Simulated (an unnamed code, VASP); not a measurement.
**Mo3Ru5 (random alloy of the hcp Ru-Mo line, x = 0.375): VASP beside the unnamed code**

Wanted: the spread between two codes on one cell, functional and k mesh. The cell is taken from a series of runs on this material, whose earlier steps may have relaxed, scaled, displaced or heated it; both programs get it as it stands.

Calculated with the unnamed code; plane waves, with VASP 6.6.1 beside it; PBE.

## (1) Starting point

The cell holds 64 atoms: 24 Mo and 40 Ru. Its edges and angles: a = 11.040 Å, b = 11.046 Å, c = 8.823 Å, α = 89.9°, β = 90.1°, γ = 120.0°. It derives from Ru (hcp Ru-Mo), repeated 4×4×2. Hcp Ru-Mo: 64 atoms, 24 of 64 Ru sites given to Mo at random, cell and internal coordinates interpolated linearly between the end members (Vegard's rule); (so at first; earlier steps may have moved the atoms), displaced by a Gaussian of 0.02 A. Lattice constants are starting values near those of PBE.

## (2) VASP: single point, PBE

A single point takes one fixed geometry, so differences don't come from the geometry; what else differs is listed under the comparison.

Lines of VASP's logs that name or quote its potential files are left out.

Contents of INCAR:

```
SYSTEM = Mo3Ru5
PREC = Accurate
ENCUT = 500
EDIFF = 1E-06
NELM = 120
ISMEAR = -1
SIGMA = 0.1
LREAL = Auto
ALGO = Normal
GGA = PE
NBANDS = 520
LASPH = .TRUE.
LORBIT = 11
LWAVE = .FALSE.
LCHARG = .FALSE.
ISIF = 2
GGA_COMPAT = .FALSE.
KPAR = 8
```

Contents of POSCAR:

```
Mo3Ru5
1.0
   11.0403000000     -0.0060300000     -0.0083600000
   -5.5253700000      9.5648100000      0.0070700000
   -0.0067100000      0.0026800000      8.8228100000
Mo Ru
24 40
Direct
    0.9945800000      0.9987400000      0.0101800000
    0.9933200000      0.9924500000      0.4937600000
    0.0820800000      0.1628800000      0.7648100000
    0.0042300000      0.2544300000      0.5066600000
    0.9985500000      0.7426800000      0.9944100000
    0.2562200000      0.0033400000      0.9988100000
    0.2508900000      0.9986800000      0.5019200000
    0.2510600000      0.2493800000      0.4922900000
    0.3327000000      0.4174300000      0.7496500000
    0.3338100000      0.6678100000      0.2292100000
    0.2541900000      0.5064400000      0.4958900000
    0.3319700000      0.6716900000      0.7668400000
    0.2469900000      0.7491000000      0.4986300000
    0.5737200000      0.1594800000      0.2404300000
    0.5077100000      0.2533900000      0.4986100000
    0.5883000000      0.4117900000      0.7500400000
    0.4996200000      0.5008600000      0.0097400000
    0.5887700000      0.6695600000      0.7455600000
    0.5069600000      0.7567100000      0.4940900000
    0.8349300000      0.1627400000      0.2428000000
    0.8365800000      0.4187100000      0.2425700000
    0.7508000000      0.2492400000      0.5133900000
    0.8346000000      0.6723000000      0.2484300000
    0.7502700000      0.5052300000      0.5071900000
    0.0826600000      0.1672400000      0.2472200000
    0.0007900000      0.2517200000      0.9990000000
    0.0833900000      0.4170500000      0.2517100000
    0.0810700000      0.4192800000      0.7510100000
    0.0011200000      0.5005400000      0.0036400000
    0.0811300000      0.6658200000      0.2527400000
    0.9974600000      0.4994800000      0.5025600000
    0.0831700000      0.6653600000      0.7484400000
    0.0847800000      0.9165200000      0.2516400000
    0.0009600000      0.7501800000      0.5044300000
    0.0852600000      0.9171500000      0.7535900000
    0.3328500000      0.1666400000      0.2478300000
    0.3326700000      0.1663000000      0.7518000000
    0.2508700000      0.2502600000      0.0006100000
    0.3330900000      0.4170500000      0.2482400000
    0.2478300000      0.4970200000      0.9976000000
    0.2467800000      0.7510200000      0.0019000000
    0.3332600000      0.9166100000      0.2503100000
    0.3349700000      0.9169500000      0.7505300000
    0.5000300000      0.9981700000      0.9992700000
    0.5009800000      0.9981400000      0.5025300000
    0.5810500000      0.1644300000      0.7536200000
    0.5000500000      0.2497600000      0.9988100000
    0.5820700000      0.4174000000      0.2449600000
    0.5816300000      0.6657400000      0.2475500000
    0.5023800000      0.5039700000      0.4902500000
    0.5031600000      0.7524000000      0.9988100000
    0.5835200000      0.9180200000      0.2488500000
    0.5853400000      0.9179600000      0.7488900000
    0.7495600000      0.9992400000      0.9995600000
    0.7527900000      0.0026500000      0.5027900000
    0.8339700000      0.1648400000      0.7558000000
    0.7499000000      0.2497000000      0.9982900000
    0.8357500000      0.4186100000      0.7541800000
    0.7514800000      0.5007500000      0.9994500000
    0.8351600000      0.6704000000      0.7509100000
    0.7483700000      0.7483500000      0.9996400000
    0.8280700000      0.9150900000      0.2509600000
    0.7498600000      0.7495800000      0.4994400000
    0.8329900000      0.9188900000      0.7509200000
```

Contents of KPOINTS:

```
Automatic mesh
0
Gamma
2 2 2
0 0 0
```

Potentials, in the order of the species: Mo_sv and Ru_pv (PBE family, release 64).

Launch:

```console
mpirun -np 8 vasp_std
```

Numbers of over 12 decimals in the logs are rounded to 6 here.

What it wrote:

```text
[banner, memory and clock lines left out]
running    8 mpi-ranks, on    1 nodes
[...]
|                                                                             |
|           W    W    AA    RRRRR   N    N  II  N    N   GGGG   !!!           |
|           W    W   A  A   R    R  NN   N  II  NN   N  G    G  !!!           |
|           W    W  A    A  R    R  N N  N  II  N N  N  G       !!!           |
|           W WW W  AAAAAA  RRRRR   N  N N  II  N  N N  G  GGG   !            |
|           WW  WW  A    A  R   R   N   NN  II  N   NN  G    G                |
|           W    W  A    A  R    R  N    N  II  N    N   GGGG   !!!           |
|                                                                             |
|     For optimal performance we recommend to set                             |
|       NCORE = 2 up to number-of-cores-per-socket                            |
|     NCORE specifies how many cores store one orbital (NPAR=cpu/NCORE).      |
|     This setting can greatly improve the performance of VASP for DFT.       |
|     The default, NCORE=1 might be grossly inefficient on modern             |
|     multi-core architectures or massively parallel machines. Do your        |
|     Unfortunately you need to use the default for GW and RPA                |
|     calculations (for HF NCORE is supported but not extensively tested      |
|     yet).                                                                   |
|                                                                             |

 LDA part: xc-table for (Slater+PW92), standard interpolation
 POSCAR, INCAR and KPOINTS ok, starting setup
[...]
entering main loop
       N       E                     dE             d eps       ncg     rms          rms(c)
DAV:   1     0.123808672511E+05    0.12381E+05   -0.52733E+05  8440   0.183E+03
DAV:   2    -0.926540625187E+01   -0.12390E+05   -0.12104E+05  8488   0.605E+02
DAV:   3    -0.639604109798E+03   -0.63034E+03   -0.59306E+03 10992   0.129E+02
DAV:   4    -0.671538055547E+03   -0.31934E+02   -0.30715E+02  9960   0.210E+01
[...]
DAV:  22    -0.630789384386E+03    0.63081E-05   -0.14875E-05  9576   0.118E-02    0.118E-02
DAV:  23    -0.630789381721E+03    0.26645E-05   -0.67586E-06  8424   0.816E-03    0.536E-03
DAV:  24    -0.630789381104E+03    0.61735E-06   -0.19145E-06  5760   0.458E-03
   1 F= -.63078938E+03 E0= -.62973191E+03  d E =-.211494E+01
```

Hardware: 8 MPI ranks of AMD EPYC 7R13 (Zen 3), shared host.

Parts of OUTCAR (step 2):

```text
  Total        0.8084130      0.9844926      0.8867109      0.0006716      0.0385222      0.0322596
  in kB        1.3906475      1.6935431      1.5253370      0.0011553      0.0662665      0.0554936
  external PRESSURE =       1.5365092 kB  Pullay stress =       0.0000000 kB

 POSITION                                       TOTAL-FORCE (eV/Angst)
 -----------------------------------------------------------------------------------
      5.46199      9.54679      0.08856        -0.003414     -0.002401     -0.005212
      5.47958      9.48793      4.35506        -0.009942     -0.012376     -0.002087
      0.00108      1.55947      6.74824         0.000260      0.003942     -0.019985
     -1.36252      2.43491      4.47193        -0.009524      0.002859     -0.017332
      6.91404      7.10024      8.77039         0.001142      0.001060     -0.013238
      2.80359      0.03308      8.81019        -0.001133     -0.002033      0.009921
     -2.75154      9.55202      4.43331         0.002289     -0.000358     -0.000857
      1.39056      2.38508      4.34305         0.017995     -0.013727     -0.014197
      1.36162      3.99264      6.61419         0.004725     -0.011029      0.017942
     -0.00607      6.38608      2.02421        -0.004135     -0.004041     -0.007109
      0.00474      4.84380      4.37660        -0.000976     -0.008239      0.018081
     -0.05143      6.42464      6.76766         0.007556      0.009990     -0.010771
     -1.41556      7.16485      4.40255        -0.010709     -0.003640     -0.009227
      5.45124      1.52258      2.11760        -0.005606     -0.003270      0.006780
[...]
-----------------------------------------------------------------------------------
    total drift:                                0.000289      0.003585      0.005462

  FREE ENERGIE OF THE ION-ELECTRON SYSTEM (eV)
  ---------------------------------------------------
  free  energy   TOTEN  =      -630.7893811037 eV

  energy  without entropy=     -628.6744365866  energy(sigma->0) =     -629.73190885

[... 1 further part left out ...]
```

The k-mesh is coarse for a metal.

The run ends at a pressure of 0.15 GPa, with forces up to 0.033 eV/Å.

## (3) the unnamed code: single point, PBE

The unnamed code runs on its default PAW (the set named soft_2) files.

The same cell, functional, mesh and smearing now go to the unnamed code, which takes its cutoff from its data sets.

Contents of input.yaml:

```yaml
crystal:
  lattice:
    - [11.0403, -0.00603, -0.00836]
    - [-5.52537, 9.56481, 0.00707]
    - [-0.00671, 0.00268, 8.82281]
  atoms:
    - { symbol: Mo, position: [0.99458, 0.99874, 0.01018] }
    - { symbol: Ru, position: [0.08266, 0.16724, 0.24722] }
    - { symbol: Mo, position: [0.99332, 0.99245, 0.49376] }
    - { symbol: Mo, position: [0.08208, 0.16288, 0.76481] }
    - { symbol: Ru, position: [0.00079, 0.25172, 0.999] }
    - { symbol: Ru, position: [0.08339, 0.41705, 0.25171] }
    - { symbol: Mo, position: [0.00423, 0.25443, 0.50666] }
    - { symbol: Ru, position: [0.08107, 0.41928, 0.75101] }
    - { symbol: Ru, position: [0.00112, 0.50054, 0.00364] }
    - { symbol: Ru, position: [0.08113, 0.66582, 0.25274] }
    - { symbol: Ru, position: [0.99746, 0.49948, 0.50256] }
    - { symbol: Ru, position: [0.08317, 0.66536, 0.74844] }
    - { symbol: Mo, position: [0.99855, 0.74268, 0.99441] }
    - { symbol: Ru, position: [0.08478, 0.91652, 0.25164] }
    - { symbol: Ru, position: [0.00096, 0.75018, 0.50443] }
    - { symbol: Ru, position: [0.08526, 0.91715, 0.75359] }
    - { symbol: Mo, position: [0.25622, 0.00334, 0.99881] }
    - { symbol: Ru, position: [0.33285, 0.16664, 0.24783] }
    - { symbol: Mo, position: [0.25089, 0.99868, 0.50192] }
    - { symbol: Ru, position: [0.33267, 0.1663, 0.7518] }
    - { symbol: Ru, position: [0.25087, 0.25026, 0.00061] }
    - { symbol: Ru, position: [0.33309, 0.41705, 0.24824] }
    - { symbol: Mo, position: [0.25106, 0.24938, 0.49229] }
    - { symbol: Mo, position: [0.3327, 0.41743, 0.74965] }
    - { symbol: Ru, position: [0.24783, 0.49702, 0.9976] }
    - { symbol: Mo, position: [0.33381, 0.66781, 0.22921] }
    - { symbol: Mo, position: [0.25419, 0.50644, 0.49589] }
    - { symbol: Mo, position: [0.33197, 0.67169, 0.76684] }
    - { symbol: Ru, position: [0.24678, 0.75102, 0.0019] }
    - { symbol: Ru, position: [0.33326, 0.91661, 0.25031] }
    - { symbol: Mo, position: [0.24699, 0.7491, 0.49863] }
    - { symbol: Ru, position: [0.33497, 0.91695, 0.75053] }
    - { symbol: Ru, position: [0.50003, 0.99817, 0.99927] }
    - { symbol: Mo, position: [0.57372, 0.15948, 0.24043] }
    - { symbol: Ru, position: [0.50098, 0.99814, 0.50253] }
    - { symbol: Ru, position: [0.58105, 0.16443, 0.75362] }
    - { symbol: Ru, position: [0.50005, 0.24976, 0.99881] }
    - { symbol: Ru, position: [0.58207, 0.4174, 0.24496] }
    - { symbol: Mo, position: [0.50771, 0.25339, 0.49861] }
    - { symbol: Mo, position: [0.5883, 0.41179, 0.75004] }
    - { symbol: Mo, position: [0.49962, 0.50086, 0.00974] }
    - { symbol: Ru, position: [0.58163, 0.66574, 0.24755] }
    - { symbol: Ru, position: [0.50238, 0.50397, 0.49025] }
    - { symbol: Mo, position: [0.58877, 0.66956, 0.74556] }
    - { symbol: Ru, position: [0.50316, 0.7524, 0.99881] }
    - { symbol: Ru, position: [0.58352, 0.91802, 0.24885] }
    - { symbol: Mo, position: [0.50696, 0.75671, 0.49409] }
    - { symbol: Ru, position: [0.58534, 0.91796, 0.74889] }
    - { symbol: Ru, position: [0.74956, 0.99924, 0.99956] }
    - { symbol: Mo, position: [0.83493, 0.16274, 0.2428] }
    - { symbol: Ru, position: [0.75279, 0.00265, 0.50279] }
    - { symbol: Ru, position: [0.83397, 0.16484, 0.7558] }
    - { symbol: Ru, position: [0.7499, 0.2497, 0.99829] }
    - { symbol: Mo, position: [0.83658, 0.41871, 0.24257] }
    - { symbol: Mo, position: [0.7508, 0.24924, 0.51339] }
    - { symbol: Ru, position: [0.83575, 0.41861, 0.75418] }
    - { symbol: Ru, position: [0.75148, 0.50075, 0.99945] }
    - { symbol: Mo, position: [0.8346, 0.6723, 0.24843] }
    - { symbol: Mo, position: [0.75027, 0.50523, 0.50719] }
    - { symbol: Ru, position: [0.83516, 0.6704, 0.75091] }
    - { symbol: Ru, position: [0.74837, 0.74835, 0.99964] }
    - { symbol: Ru, position: [0.82807, 0.91509, 0.25096] }
    - { symbol: Ru, position: [0.74986, 0.74958, 0.49944] }
    - { symbol: Ru, position: [0.83299, 0.91889, 0.75092] }
kpoints:
  mp_grid: { grid: [2, 2, 2] }
hamiltonian:
  xc: pbe
scf:
  occupations: { method: fermi_dirac, width: 0.1 }
output:
  forces: true
  stress: true
  populations: true
  dos:
    method: { smearing: { sigma: 0.08 } }
    de: 0.05
    projected: { site_lists: { Mo: [Mo], Ru: [Ru] } }
  eigenvalues: true
  write_density: true
  write_potential: true
  volumetric_format: npy
```

Launch:

```console
dft run input.yaml --threads 6 --pin off --max-ram 102400MiB --backend cuda --events-out ev --progress --plain --runs-dir out
```

What it wrote:

```text
Engine: dft, x86_64-unknown-linux-gnu
Pseudopotentials: kind: paw
Pseudopotential: Mo, paw, valence charge 14, recommended cutoff 420 eV (normal), Mo.paw
Pseudopotential: Ru, paw, valence charge 16, recommended cutoff 420 eV (normal), Ru.paw
Functional definition: PBE
  parameter kappa = 0.804
  parameter beta = 0.066725
  exchange = pbe_x(kappa = kappa, mu = beta*pi^2/3)
  correlation = pbe_c(beta = beta)
concurrent solve slots: 4 of 6 are kept, ahead of what memory takes: no pass of the eigensolver takes more rounds on 4
device memory: the entry about to start is reckoned to put 16.8 GiB on a device that reports 78.6 GiB free
GPU FFT provider: cuFFT
GPU libraries: cuBLAS 13.8.2, cuFFT 12.4.0, cuSOLVER 12.3.4
Crystal: 64 atoms, lattice volume = 931.380 Å³
Basis set: ecut = 420 eV, 18207 PW (Γ), exchange–correlation on 150×150×120 points (8 copies of the dense FFT grid, shifted against one another)
Bands: 586, of which v1, the nominal top of the filled ones, is band 488 counted from 1 (487 counted from 0)
Symmetry: 1 space group operations
Space group: P1 (ITA 1), of the structure as read, at distance tolerance 9.8e-5 Å
k-points: 8
Non-local potential: Mo, projectors of the file, l = 0: 3, l = 1: 2, l = 2: 2, l = 3: 1
Non-local potential: Ru, projectors of the file, l = 0: 3, l = 1: 2, l = 2: 2, l = 3: 1
PAW form: soft (Blöchl's): semilocal exchange-correlation on the pseudo side does not see the compensation charge
PAW one-centre angular grid: Mo, 590 points (default); XC on 64 Gauss nodes
PAW one-centre angular grid: Ru, 590 points (default); XC on 64 Gauss nodes
Initial density: superposition of atomic densities (neutral atoms: chi_scale 0, normalization atom), corrected by the library's trained network
Initial wavefunctions: pseudopotential atomic-orbital guess
GPU buffer pool allocated for 337500 grid points (all kernels)
GPU transforms: local potential and band sums: pruned to the plane-wave sphere, on 75×75×60
Functional: x = pbe(κ = 0.804, μ = 0.219515), c = pbe(β = 0.066725)
SCF iter   1: F=—  HF=-354091.038467 eV  |F-HF|=—  |Δ(HF+E_count)|=         —  Δρ=9.97e-3  dr2=2.50e0  ethr=1.77e-3  ⟨swp⟩=5.0  Hψ=14114  notcnv=0
preconditioner: auto → Kerker (q_TF=auto, 2.750 Å⁻¹)  [metal: Δε(μ)=0.007 eV  Ē_g=4.409 eV  σ=0.100 eV  W_gap=0.02  n_scr=306 (ndim 8)  ℏωp=26.2 eV  f_vac=0.000  D(μ)=64.00/eV (n_scr^D=668)]
SCF iter   2: F=—  HF=-354091.010112 eV  |F-HF|=—  |Δ(HF+E_count)|=   2.84e-2  Δρ=5.40e-3  dr2=8.24e-1  ethr=2.56e-4  ⟨swp⟩=1.0  Hψ=5392  notcnv=0
SCF iter   3: F=—  HF=-354090.995060 eV  |F-HF|=—  |Δ(HF+E_count)|=   1.51e-2  Δρ=6.89e-4  dr2=1.61e-2  ethr=8.44e-5  ⟨swp⟩=1.0  Hψ=4687  notcnv=0
SCF iter   4: F=—  HF=-354090.996312 eV  |F-HF|=—  |Δ(HF+E_count)|=   1.25e-3  Δρ=1.55e-4  dr2=6.59e-4  ethr=1.65e-6  ⟨swp⟩=2.1  Hψ=8616  notcnv=0
SCF iter   5: F=—  HF=-354090.991868 eV  |F-HF|=—  |Δ(HF+E_count)|=   4.44e-3  Δρ=4.75e-5  dr2=6.73e-5  ethr=6.75e-8  ⟨swp⟩=1.0  Hψ=4687  notcnv=0
SCF iter   6: F=—  HF=-354090.993451 eV  |F-HF|=—  |Δ(HF+E_count)|=   1.58e-3  Δρ=1.81e-5  dr2=4.39e-6  ethr=6.89e-9  ⟨swp⟩=2.5  Hψ=7185  notcnv=0
SCF iter   7: F=—  HF=-354090.993451 eV  |F-HF|=—  |Δ(HF+E_count)|=   2.85e-7  Δρ=4.25e-6  dr2=2.45e-7  ethr=4.50e-10  ⟨swp⟩=2.4  Hψ=8661  notcnv=0
SCF iter   8: F=-354090.993451 eV  HF=-354090.993451 eV  |F-HF|=2.91e-9  |Δ(HF+E_count)|=   2.32e-8  Δρ=7.75e-7  dr2=6.47e-9  ethr=1.02e-11  ⟨swp⟩=11.0  Hψ=35962  notcnv=0
SCF 1 converged in 8 iterations: F = -354090.993451 eV  dr2 = 6.47e-9
  greatest PAW one-centre occupation: 0.998 electrons in one spin orbital (limit 2), on the Mo atom at site 38 (counted from 0), in its partial waves of l = 0
SCF converged after 8 iterations
Free energy (F): -354090.993451 eV
Harris-Foulkes:  -354090.993451 eV  (|F-HF|=2.91e-9)
Internal energy: -354088.880135 eV  (E = F + TS)
E sigma→0 (E₀):  -354089.936793 eV
Entropy (-TS):   -2.113316 eV (-33.021 meV/atom)
Fermi energy:    21.924394 eV
--- Per-component energies (eV) ---
  E_band       = -3890.752054
  E_kinetic    = 31158.519013
  E_local      = -72418.813972  (includes V_loc(G=0)·N_el)
  E_nonlocal   = 17152.925714
  E_hartree    = 23804.529418
  E_xc         = -12025.745545
  E_vxc        = -15065.312654  (∫ρ·V_xc dr)
  E_paw        = -215262.338371  (= ΣΔE_a)
  E_vpaw       = -12327.123689  (= ΣTr[D̂ρ^β])
  E_aug_tail   = -0.005932  (compensation charges beyond the density's cutoff)
  E_ewald      = -126497.950460
  E_smearing   = -2.113316  (= −TS)
  E_closure    = 0.000000  (closes the sum)
  Σ components = -354090.993451   (vs F -354090.993451, Δ=0.00e0)
--- Forces (eV/Å), atoms counted from 1 ---
  atom   1  Mo    -0.00099171     0.00186566    -0.00734428
  atom   2  Ru     0.00914311    -0.00027819    -0.00038698
  atom   3  Mo    -0.00661921    -0.00748780    -0.00447211
  atom   4  Mo     0.00089128     0.00437419    -0.01462786
[...]
k-point 7: bands = [... 484 lower, 21.8866, 21.9327, 21.9644, 21.9958, 22.0089, 22.0602, 22.0915, 22.1532, ... 94 higher]
--- Löwdin populations: 64 sites ---
  site symbol       q [e]
     0     Mo     13.8993
     1     Ru     15.9378
     2     Mo     13.9110
     3     Mo     13.8987
     4     Ru     15.9300
     5     Ru     15.9368
     6     Mo     13.9046
     7     Ru     15.9291
     8     Ru     15.9249
     9     Ru     15.9271
    10     Ru     15.9319
    11     Ru     15.9303
    12     Mo     13.8902
    13     Ru     15.9296
    14     Ru     15.9304
    15     Ru     15.9301
    16     Mo     13.8994
    17     Ru     15.9320
    18     Mo     13.9141
    19     Ru     15.9332
    20     Ru     15.9302
    21     Ru     15.9523
    22     Mo     13.9086
    23     Mo     13.9306
[...]
56     Ru     15.9263
    57     Mo     13.8997
    58     Mo     13.9150
    59     Ru     15.9404
    60     Ru     15.9223
    61     Ru     15.9290
    62     Ru     15.9296
    63     Ru     15.9271
  spilling = 0.005153 (of n_electrons = 976.000000)
```

The job ended after 6.1 s (1 × NVIDIA H100 80GB HBM3 with 6 threads of AMD EPYC 7R13 (Zen 3), shared host; peak memory 2.4 GiB).

## (4) Comparison

Known differences besides the potentials themselves: the data sets hold 976 valence electrons in the unnamed code (on its default PAW (the set named soft_2) files) and 896 in VASP; the cutoff is 420 eV in the unnamed code and 500 eV in VASP (PREC = Accurate, projectors in real space). Total energies have different zeros and are not compared.

Compared:

```tsv
quantity	unnamed code	VASP	difference
pressure (GPa)	-0.01	0.15	-0.17
```

The largest component of a force difference here is 12 meV/Å.

## (5) Outcome

```json
{
 "difference in pressure (single point, PBE)": "-0.17 GPa"
}
```

In words: The difference in pressure is -0.17 GPa (single point, PBE), within the 1 GPa picked in this series as the mark of a large difference. The data sets hold unlike numbers of valence electrons (976 in the unnamed code and 896 in VASP), so part of the differences may come from the potentials. How closely two codes agree says nothing of how well the functional describes the real material.

[Lines on the potential files, build, host, timing and source positions are cut from VASP's logs without a mark.]

[Logs are printed without paths, hosts, clocks, repeated set-up lines and the standing remarks that a program may print on its own settings, such as how far it seeks lower states.]

[Hosts, paths, dates, database ids (printed as entryN), source tags and the programs' standing remarks are cut or masked in the printed files.]

[VASP runs that did not converge can be left out without a line of their own.]
